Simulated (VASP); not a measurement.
```yaml
crystal:
  lattice:
    - [3.95255, 0.00000, 0.00000]
    - [0.00000, 3.95255, 0.00000]
    - [0.00000, 0.00000, 3.95255]
  atoms:
    - { symbol: Ba, position: [0.00000, 0.00000, 0.00000] }
    - { symbol: Ti, position: [0.50000, 0.50000, 0.50000] }
    - { symbol: O, position: [0.50000, 0.00000, 0.50000] }
    - { symbol: O, position: [0.00000, 0.50000, 0.50000] }
    - { symbol: O, position: [0.50000, 0.50000, 0.00000] }
```

Level of theory: LDA (Ceperley-Alder, Perdew-Zunger), VASP's LDA PAW potentials (set 64) (plane waves; VASP). Numerical set-up: 600 eV cut-off, 8×8×8 Γ-centred mesh, Gaussian smearing of 0.050 eV, potentials Ba_sv Ti_sv O.

Unless said otherwise, spin-orbit coupling is left out, though it shifts the bands of the heavy elements here.

Each row applies one change to this cell, which was relaxed at other settings and keeps the small stress of the first row; at a fixed cut-off the stress holds a Pulay part, so it need not integrate to ΔE exactly. Stress is in GPa, positive when the cell is compressed; gaps are those on the k-mesh, and 0.00 means metallic.

```tsv
change	ΔE (meV/atom)	σxx	σyy	σzz	largest shear component, with its sign (GPa)	largest force (eV/Å)	gap (eV)
none	0.0	-0.38	-0.38	-0.38	0.00	0.000	1.73
isotropic strain of +0.5 %	1.7	-3.15	-3.15	-3.15	0.00	0.000	1.70
isotropic strain of -0.5 %	1.7	2.63	2.63	2.63	0.00	0.000	1.75
isotropic strain of +1.0 %	6.5	-5.75	-5.75	-5.75	0.00	0.000	1.67
isotropic strain of -1.0 %	6.9	5.84	5.84	5.84	0.00	0.000	1.78
isotropic strain of +1.5 %	14.4	-8.15	-8.15	-8.15	0.00	0.000	1.65
isotropic strain of -1.5 %	15.8	9.30	9.30	9.30	0.00	0.000	1.81
isotropic strain of +2.0 %	[?]	[?]	[?]	[?]	[?]	[?]	[?]
isotropic strain of -2.0 %	28.6	13.02	13.02	13.02	0.00	0.000	1.83
isotropic strain of +2.5 %	38.5	-12.44	-12.44	-12.44	0.00	0.000	1.59
isotropic strain of -2.5 %	45.6	16.99	16.99	16.99	0.00	0.000	1.86
isotropic strain of +3.0 %	54.5	-14.34	-14.34	-14.34	0.00	0.000	1.56
isotropic strain of -3.0 %	[?]	[?]	[?]	[?]	[?]	[?]	[?]
```

### Question
Some entries are withheld; supply them.

### Answer

- isotropic strain of -3.0 %, ΔE (meV/atom): 66.9
- isotropic strain of -3.0 %, σxx: 21.26
- isotropic strain of -3.0 %, σyy: 21.26
- isotropic strain of -3.0 %, σzz: 21.26
- isotropic strain of -3.0 %, largest shear component, with its sign (GPa): 0.00
- isotropic strain of -3.0 %, largest force (eV/Å): 0.000
- isotropic strain of -3.0 %, gap (eV): 1.87
- isotropic strain of +2.0 %, ΔE (meV/atom): 25.1
- isotropic strain of +2.0 %, σxx: -10.38
- isotropic strain of +2.0 %, σyy: -10.38
- isotropic strain of +2.0 %, σzz: -10.38
- isotropic strain of +2.0 %, largest shear component, with its sign (GPa): 0.00
- isotropic strain of +2.0 %, largest force (eV/Å): 0.000
- isotropic strain of +2.0 %, gap (eV): 1.62

Failed runs are left out, and for metals the shear rows, which the mesh's noise covers.

The compound is BaTiO3 in the cubic perovskite structure, the ideal cubic form; the compound distorts at low or room temperature.
